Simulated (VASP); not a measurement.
Input:

```xyz
12
Lattice="6.1897 0.0000 0.0000 0.0000 4.3768 0.0000 0.0000 0.0000 28.4515" Properties=species:S:1:pos:R:3 pbc="T T T"
In     0.0000     0.0000    19.6967
In     3.0949     2.1884    17.5083
In     0.0000     0.0000    15.3199
In     3.0949     2.1884    13.1315
In     6.1897     0.0000    10.9431
In     3.0949     2.1884     8.7547
As     1.5474     0.0000    17.5083
As     4.6423     2.1884    19.6967
As     1.5474     0.0000    13.1315
As     4.6423     2.1884    15.3199
As     1.5474     0.0000     8.7547
As     4.6423     2.1884    10.9431
```

These are PBE GGA, VASP's PBE PAW potentials (set 64) (plane waves; VASP) values and carry that method's errors. Numerical set-up: PREC = Normal, EDIFF = 1E-5, 400 eV cut-off, 4×5×1 Γ-centred mesh, Gaussian smearing of 0.050 eV, potentials In_d As.

### Question
The ions are relaxed. Which structure does the run end with?

### Answer

```xyz
12
Lattice="6.1897 0.0000 0.0000 0.0000 4.3768 0.0000 0.0000 0.0000 28.4515" Properties=species:S:1:pos:R:3 pbc="T T T"
In     5.8566     0.0000    19.2206
In     3.2158     2.1884    17.6379
In     0.0961     0.0000    15.2652
In     3.1910     2.1884    13.1862
In     0.1210     0.0000    10.8135
In     2.7618     2.1884     9.2309
As     1.6593     0.0000    17.4735
As     4.5620     2.1884    19.9745
As     1.6319     0.0000    13.0760
As     4.7268     2.1884    15.3755
As     1.4671     0.0000     8.4769
As     4.7541     2.1884    10.9780
```

### Question
How much energy does the relaxation gain?

### Answer
The energy (σ→0) changes by -99.3 meV/atom, in 16 ionic steps.

| step | E(σ→0) (eV) | max force (eV/Å) | pressure (GPa) | volume (Å³) |
|---|---|---|---|---|
| 1 | -43.5681 | 1.295 | -0.19 | 770.78 |
| 2 | -43.8440 | 1.097 | -0.18 | 770.78 |
| 3 | -44.2551 | 0.764 | -0.11 | 770.78 |
| 4 | -44.2670 | 0.835 | -0.11 | 770.78 |
| 5 | -44.5359 | 0.583 | -0.26 | 770.78 |
| 6 | -44.6690 | 0.379 | -0.45 | 770.78 |
| 7 | -44.7140 | 0.195 | -0.40 | 770.78 |
| 8 | -44.7154 | 0.229 | -0.36 | 770.78 |
| 9 | -44.7327 | 0.153 | -0.34 | 770.78 |
| 10 | -44.7358 | 0.120 | -0.31 | 770.78 |
| 11 | -44.7466 | 0.098 | -0.33 | 770.78 |
| 12 | -44.7502 | 0.121 | -0.23 | 770.78 |
| 13 | -44.7568 | 0.050 | -0.25 | 770.78 |
| 14 | -44.7569 | 0.060 | -0.27 | 770.78 |
| 15 | -44.7589 | 0.035 | -0.24 | 770.78 |
| 16 | -44.7592 | 0.030 | -0.27 | 770.78 |

The cell is a thin slab with vacuum, built from InAs (zinc blende): (110) face.
